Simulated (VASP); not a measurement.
A run of VASP 6.6.1 is set up as follows.

File INCAR:

```
SYSTEM = Be4TeSe3
PREC     = Normal         ! precision mode
ENCUT    = 520            ! plane-wave cutoff, eV
EDIFF    = 1E-4           ! SCF threshold, eV
ISMEAR   = 0              ! smearing method
SIGMA    = 0.15           ! smearing width, eV
LREAL    = .False.        ! projectors in reciprocal space
LASPH    = .True.         ! aspherical terms in the spheres
NELM     = 60             ! most SCF steps
ALGO     = Fast           ! electronic algorithm
ISIF     = 3              ! what is computed and relaxed
LWAVE    = .False.        ! write WAVECAR
LCHARG   = .False.        ! write CHGCAR
GGA      = PE             ! functional
IBRION   = 2              ! ionic algorithm
NSW      = 24             ! ionic steps
EDIFFG   = -0.08          ! ionic threshold
```

KPOINTS

```
regular mesh
0
Gamma
  4 4 2
  0 0 0
```

POSCAR

```
Be4TeSe3
1.0
    3.8115773000      0.0000000000      0.0000000000
    0.0000000000      3.8115773000      0.0000000000
    0.0000000000      0.0000000000     10.8015243400
Be Te Se
4 1 3
Direct
    0.0000000000      0.0000000000      0.2470706600
    0.5000000000      0.5000000000      0.0000000000
    0.0000000000      0.0000000000      0.7529293400
    0.5000000000      0.5000000000      0.5000000000
    0.0000000000      0.0000000000      0.0000000000
    0.5000000000      0.5000000000      0.7503884400
    0.0000000000      0.0000000000      0.5000000000
    0.5000000000      0.5000000000      0.2496115600
```

Potentials or basis: VASP PAW PBE potentials, release 64 (Be, Te, Se).

Run with:

```bash
$ cat potpaw_PBE.64/Be/POTCAR potpaw_PBE.64/Te/POTCAR potpaw_PBE.64/Se/POTCAR > POTCAR
$ mpirun -np 1 vasp_std > vasp.out
```

Question: Predict the relaxed volume.

Answer: 16.26 Å³/atom.

Question: What does it give for the band gap on the k mesh?

Answer: None (metal or under the smearing width).

Question: What does it give for the space group after relaxing (to 0.05 Å)?

Answer: P4/mmm (No. 123).

Question: What does it give for the relaxed cell?

Answer: a = 3.627 Å, b = 3.627 Å, c = 9.888 Å, α = 90.00°, β = 90.00°, γ = 90.00°.

Stress tensor (GPa, compression positive):
```
-0.27  0.00  0.00
 0.00 -0.27  0.00
 0.00  0.00  0.20
```

Caveat: the k mesh is coarse (spacing up to 0.41 Å⁻¹), so the values aren't converged; the volume moved by over 15 % at a fixed basis, so the end points are rough. The run has no spin-orbit coupling, so splittings on Te are missing.

Timing: the PBE cell relaxation behind this (8 atoms in its input) needed 59 s on one MPI rank of Intel Xeon 6975P-C (Granite Rapids). The host was shared with other jobs, which can slow a run.
